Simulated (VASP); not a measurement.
All values below come from PBE GGA with D3 dispersion (Becke-Johnson damping), VASP's PBE PAW potentials (set 64) (plane waves; VASP 6.6.1).

A VASP calculation is set up with these files.

**KPOINTS**
```
Automatic mesh
0
Gamma
9 9 5
0 0 0
```

**INCAR**
```
SYSTEM = ZrSe2
PREC = Accurate; ENCUT = 520; LREAL = .False.
LASPH = .True.
EDIFF = 1E-7; NELM = 100; ALGO = Normal
LMAXMIX = 4
ISMEAR = 1; SIGMA = 0.1
GGA = PE; IVDW = 12
IBRION = 2; NSW = 30; ISIF = 4
EDIFFG = -0.01
LWAVE = .False.; LCHARG = .False.
```

**POSCAR**
```
ZrSe2
1
    1.8309658559    -3.1713261068     0.0000000000
    1.8309658559     3.1713261068     0.0000000000
    0.0000000000     0.0000000000     5.9173756270
Zr Se
1 2
Direct
  0.0000000000   1.0000000000   0.0000000000
  0.3333330000   0.6666670000   0.2648936141
  0.6666670000   0.3333330000   0.7351063859
```

POTCAR, in this order: Zr_sv Se (PBE.64 set). Program: vasp_std.

Estimate the energy per atom (σ→0), dispersion energy, band gap (on the k-mesh).

| Item | Value |
|---|---|
| energy per atom (σ→0) | -6904 meV/atom |
| dispersion energy | -1.297 eV |
| band gap (on the k-mesh) | none (metal, semimetal or under 0.01 eV) |

**OSZICAR**
```
...
DAV:   1    -0.194164778197E+02   -0.24264E-02   -0.14954E-01  1600   0.307E+00    0.267E-01
DAV:   2    -0.194145978481E+02    0.18800E-02   -0.10951E-02  2000   0.628E-01    0.140E-01
DAV:   3    -0.194142880548E+02    0.30979E-03   -0.85101E-04  2064   0.194E-01    0.638E-02
DAV:   4    -0.194142000573E+02    0.87997E-04   -0.26297E-04  2128   0.121E-01    0.199E-02
DAV:   5    -0.194142003681E+02   -0.31080E-06   -0.23856E-05  1792   0.343E-02    0.823E-03
DAV:   6    -0.194142002957E+02    0.72405E-07   -0.15143E-06  2256   0.778E-03    0.454E-03
DAV:   7    -0.194142003543E+02   -0.58571E-07   -0.39915E-07  1712   0.404E-03
   5 F= -.20711450E+02 E0= -.20711366E+02  d E =-.282462E-02
```

The compound is ZrSe2 in the 1T layered structure. This cell is one point of a volume scan, at 0.94 of the reference volume. Symmetry was kept, so distortions that lower it aren't found.
